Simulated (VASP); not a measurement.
These are PBEsol GGA, VASP's PBE PAW potentials (set 64) (plane waves; VASP 6.6.1) values and carry that method's errors.

VASP ran on this input.

**INCAR**
```
SYSTEM = ZrSe2
PREC = Accurate
ENCUT = 400
EDIFF = 1E-7
NELM = 100
ALGO = Normal
LREAL = .FALSE.
LASPH = .TRUE.
ISMEAR = -5
GGA = PS
LMAXMIX = 4
LWAVE = .FALSE.
LCHARG = .TRUE.
LORBIT = 11
NEDOS = 601
ISIF = 2
LEFG = .TRUE.
```

POSCAR:
```
ZrSe2
1
    3.7390109627     0.0000000000     0.0000000000
   -1.8695054814     3.2380780177     0.0000000000
    0.0000000000     0.0000000000     6.1226100555
Zr Se
1 2
Direct
  0.0000000000   0.0000000000   0.0000000000
  0.3333330000   0.6666670000   0.2587003267
  0.6666670000   0.3333330000   0.7412996733
```

KPOINTS:
```
Automatic mesh
0
Gamma
8 8 4
0 0 0
```

POTCAR, in this order: Zr_sv Se (PBE.64 set). Program: vasp_std.

Without a dispersion term in the relaxation, distances and binding between the weakly bound layers, chains or molecules are unreliable, and so is what depends on them.

Q: Estimate the energy per atom (σ→0).

A: 
```json
{
 "energy per atom (σ→0)": "-6.936 eV/atom"
}
```

OSZICAR:
```
...
DAV:   8    -0.208086957985E+02    0.66716E-02   -0.93228E-02  1600   0.188E+00    0.517E-01
DAV:   9    -0.208086696874E+02    0.26111E-04   -0.10023E-02  1344   0.788E-01    0.212E-01
DAV:  10    -0.208087808915E+02   -0.11120E-03   -0.80252E-04  1760   0.232E-01    0.792E-02
DAV:  11    -0.208087597608E+02    0.21131E-04   -0.39123E-05  1304   0.463E-02    0.224E-02
DAV:  12    -0.208087644860E+02   -0.47252E-05   -0.21920E-05  1480   0.316E-02    0.646E-03
DAV:  13    -0.208087646767E+02   -0.19067E-06   -0.64987E-07  1432   0.493E-03    0.240E-03
DAV:  14    -0.208087647641E+02   -0.87393E-07   -0.40448E-07  1496   0.429E-03
   1 F= -.20808765E+02 E0= -.20808765E+02  d E =0.000000E+00
```

The structure comes from a measured ZrSe2 entry (P-3m1) of the Crystallography Open Database, whose conditions weren't checked. It was relaxed first.
